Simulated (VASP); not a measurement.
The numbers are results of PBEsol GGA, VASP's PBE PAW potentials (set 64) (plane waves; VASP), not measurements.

VASP input:

**KPOINTS**
```
kpoints
0
Gamma
 5 5 8
```

POSCAR:
```
CeB2Ir3
1
    5.5691300000     0.0000000000     0.0000000000
   -2.7845650000     4.8230080000     0.0000000000
    0.0000000000     0.0000000000     3.0493300000
Ce B Ir
1 2 3
Direct
  0.0000000000   0.0000000000   0.0000000000
  0.6666670000   0.3333330000   0.0000000000
  0.3333330000   0.6666670000   0.0000000000
  0.5000000000   0.5000000000   0.5000000000
  0.0000000000   0.5000000000   0.5000000000
  0.5000000000   0.0000000000   0.5000000000
```

INCAR:
```
ALGO = Normal
EDIFF = 1E-6
ENCUT = 400
GGA = PS
ISIF = 2
ISMEAR = -1
ISPIN = 2
LASPH = .True.
LCHARG = .False.
LMAXMIX = 6
LORBIT = 11
LREAL = .False.
LWAVE = .False.
NELM = 100
PREC = Accurate
SIGMA = 0.05
SYSTEM = CeB2Ir3
```

POTCAR, in this order: Ce B Ir (PBE.64 set). Program: vasp_std. The INCAR's line for the spin-polarised start is left out here.

Output

File OUTCAR:
```
 ion  position               nearest neighbor table
   1  0.000  0.000  0.000-   4 3.17   5 3.17   4 3.17   5 3.17   5 3.17   5 3.17   4 3.17   4 3.17
                             6 3.17   6 3.17   6 3.17   6 3.17
   2  0.667  0.333  0.000-   6 2.22   6 2.22   5 2.22   5 2.22   4 2.22   4 2.22
   3  0.333  0.667  0.000-   6 2.22   6 2.22   5 2.22   5 2.22   4 2.22   4 2.22
   4  0.500  0.500  0.500-   2 2.22   3 2.22   2 2.22   3 2.22   6 2.78   6 2.78   5 2.78   5 2.78
                             1 3.17   1 3.17   1 3.17   1 3.17
   5  0.000  0.500  0.500-   2 2.22   3 2.22   2 2.22   3 2.22   6 2.78   6 2.78   4 2.78   4 2.78
                             1 3.17   1 3.17   1 3.17   1 3.17
   6  0.500  0.000  0.500-   2 2.22   3 2.22   2 2.22   3 2.22   4 2.78   5 2.78   4 2.78   5 2.78
                             1 3.17   1 3.17   1 3.17   1 3.17
  LATTYP: Found a hexagonal cell.
 ALAT       =     5.5691300000
 C/A-ratio  =     0.5475415370
 Subroutine PRICEL returns:
 Original cell was already a primitive cell.
 Subroutine GETGRP returns: Found 24 space group operations
The static configuration has the point symmetry D_6h.
The dynamic configuration has the point symmetry D_6h.
The overall configuration has the point symmetry D_6h.
 Subroutine INISYM returns: Found 24 space group operations
 Subroutine IBZKPT returns following result:
 Found     25 irreducible k-points:

 Following reciprocal coordinates:
...
```

### OSZICAR
```
       N       E                     dE             d eps       ncg     rms          rms(c)
DAV:   1     0.335147303987E+03    0.33515E+03   -0.16603E+04  2800   0.155E+03
DAV:   2     0.595497749173E+01   -0.32919E+03   -0.31651E+03  3152   0.384E+02
DAV:   3    -0.546922661242E+02   -0.60647E+02   -0.55426E+02  4300   0.143E+02
DAV:   4    -0.599157691374E+02   -0.52235E+01   -0.48931E+01  4360   0.410E+01
DAV:   5    -0.602442881619E+02   -0.32852E+00   -0.31907E+00  5176   0.865E+00    0.377E+01
DAV:   6    -0.622411428344E+02   -0.19969E+01   -0.17194E+02  4940   0.979E+01    0.211E+01
DAV:   7    -0.546322109954E+02    0.76089E+01   -0.24586E+01  4064   0.354E+01    0.905E+00
DAV:   8    -0.749259071628E+02   -0.20294E+02   -0.16326E+02  4620   0.360E+01    0.875E+01
DAV:   9    -0.534147215396E+02    0.21511E+02   -0.11163E+02  4444   0.803E+01    0.777E+00
DAV:  10    -0.539951256382E+02   -0.58040E+00   -0.14588E+01  4620   0.182E+01    0.426E+00
DAV:  11    -0.543643148230E+02   -0.36919E+00   -0.19716E+00  4816   0.509E+00    0.451E+00
DAV:  12    -0.542391447602E+02    0.12517E+00   -0.72325E-01  4840   0.332E+00    0.349E+00
DAV:  13    -0.541710938862E+02    0.68051E-01   -0.15025E-01  4844   0.168E+00    0.258E+00
DAV:  14    -0.541533401052E+02    0.17754E-01   -0.38943E-02  5172   0.663E-01    0.218E+00
DAV:  15    -0.541317077276E+02    0.21632E-01   -0.18952E-02  4620   0.674E-01    0.165E+00
DAV:  16    -0.541314039101E+02    0.30382E-03   -0.10997E-03  5080   0.175E-01    0.165E+00
DAV:  17    -0.541114359104E+02    0.19968E-01   -0.27317E-02  4332   0.100E+00    0.990E-01
DAV:  18    -0.541114612964E+02   -0.25386E-04   -0.14671E-03  5116   0.208E-01    0.962E-01
DAV:  19    -0.541062332412E+02    0.52281E-02   -0.12364E-02  4224   0.630E-01    0.556E-01
DAV:  20    -0.541059114893E+02    0.32175E-03   -0.65559E-04  5336   0.135E-01    0.491E-01
DAV:  21    -0.541058994236E+02    0.12066E-04   -0.37848E-04  4512   0.993E-02    0.512E-01
DAV:  22    -0.541058787837E+02    0.20640E-04   -0.17624E-05  4864   0.241E-02    0.508E-01
DAV:  23    -0.541057777553E+02    0.10103E-03   -0.22487E-04  4268   0.946E-02    0.501E-01
DAV:  24    -0.541058974870E+02   -0.11973E-03   -0.14453E-03  4256   0.241E-01    0.510E-01
DAV:  25    -0.541053856483E+02    0.51184E-03   -0.11260E-03  4656   0.182E-01    0.294E-01
DAV:  26    -0.541050829958E+02    0.30265E-03   -0.43559E-04  4324   0.120E-01    0.172E-01
DAV:  27    -0.541050048278E+02    0.78168E-04   -0.14294E-04  4280   0.810E-02    0.144E-01
DAV:  28    -0.541049973118E+02    0.75160E-05   -0.31428E-04  4260   0.117E-01    0.123E-01
DAV:  29    -0.541049968199E+02    0.49188E-06   -0.58997E-05  4940   0.393E-02    0.895E-02
DAV:  30    -0.541050005248E+02   -0.37049E-05   -0.68064E-06  3628   0.136E-02    0.802E-02
DAV:  31    -0.541049685563E+02    0.31969E-04   -0.22016E-05  4176   0.333E-02    0.467E-02
DAV:  32    -0.541049533336E+02    0.15223E-04   -0.15788E-05  3900   0.273E-02    0.270E-02
DAV:  33    -0.541049481916E+02    0.51420E-05   -0.64154E-06  3536   0.180E-02    0.162E-02
DAV:  34    -0.541049468025E+02    0.13891E-05   -0.24120E-06  2896   0.969E-03    0.108E-02
DAV:  35    -0.541049461514E+02    0.65109E-06   -0.12815E-06  2720   0.772E-03
   1 F= -.54104946E+02 E0= -.54082500E+02  d E =-.448928E-01  mag=     0.0001
```

OUTCAR:
```
------------------------ aborting loop because EDIFF is reached ----------------------------------------
  FORCE on cell =-STRESS in cart. coord.  units (eV):
  Direction    XX          YY          ZZ          XY          YZ          ZX
  --------------------------------------------------------------------------------------
  Total       -3.9583963     -3.9583962     -0.9717523      0.0000000     -0.0000000      0.0000000
  in kB      -77.4319314    -77.4319296    -19.0088750      0.0000000     -0.0000000      0.0000000
  external PRESSURE =     -57.9575786 kB  Pullay stress =       0.0000000 kB
  volume of cell :       81.90
      direct lattice vectors                 reciprocal lattice vectors
     5.569130000  0.000000000  0.000000000     0.179561260  0.103669743  0.000000000
    -2.784565000  4.823008000  0.000000000     0.000000000  0.207339486  0.000000000
     0.000000000  0.000000000  3.049330000     0.000000000  0.000000000  0.327940892
 POSITION                                       TOTAL-FORCE (eV/Angst)
 -----------------------------------------------------------------------------------
      0.00000      0.00000      0.00000         0.000000      0.000000      0.000000
      2.78457      1.60767      0.00000        -0.000000     -0.000000      0.000000
     -0.00000      3.21534      0.00000         0.000000      0.000000      0.000000
      1.39228      2.41150      1.52466         0.000000      0.000000      0.000000
     -1.39228      2.41150      1.52466         0.000000      0.000000      0.000000
      2.78457      0.00000      1.52466         0.000000      0.000000      0.000000
 -----------------------------------------------------------------------------------
    total drift:                                0.000000      0.000000      0.000000
  FREE ENERGIE OF THE ION-ELECTRON SYSTEM (eV)
  ---------------------------------------------------
  free  energy   TOTEN  =       -54.1049461514 eV

  energy  without entropy=      -54.0600533309  energy(sigma->0) =      -54.08249974

 total charge

# of ion       s       p       d       f       tot
--------------------------------------------------
    1        2.012   5.685   0.987   1.021   9.706
    2        0.679   1.097   0.000   0.000   1.776
    3        0.679   1.097   0.000   0.000   1.776
    4        0.677   0.749   7.123   0.000   8.549
    5        0.677   0.749   7.123   0.000   8.549
    6        0.677   0.749   7.123   0.000   8.549
--------------------------------------------------
tot          5.400  10.126  22.357   1.021  38.904

 magnetization (x)

# of ion       s       p       d       f       tot
--------------------------------------------------
    1        0.000   0.000   0.000   0.000   0.000
    2        0.000  -0.000   0.000   0.000  -0.000
    3        0.000  -0.000   0.000   0.000  -0.000
    4       -0.000  -0.000   0.000   0.000   0.000
    5       -0.000  -0.000   0.000   0.000   0.000
    6       -0.000  -0.000   0.000   0.000   0.000
--------------------------------------------------
tot          0.000  -0.000   0.000   0.000   0.000
```
(Selected blocks of OUTCAR.)

At this cut-off the stress carries a Pulay error, which pulls relaxed volumes low. The run has a spin-polarised start.

The structure comes from a computed database's CeB2Ir3 entry; how it stands against other phases isn't given here. The cell was not relaxed at this level. The run is one of a series of settings (GGA = PS, POTCAR Ce B Ir (PBE.64 set) against the base run), some of them coarse on purpose.
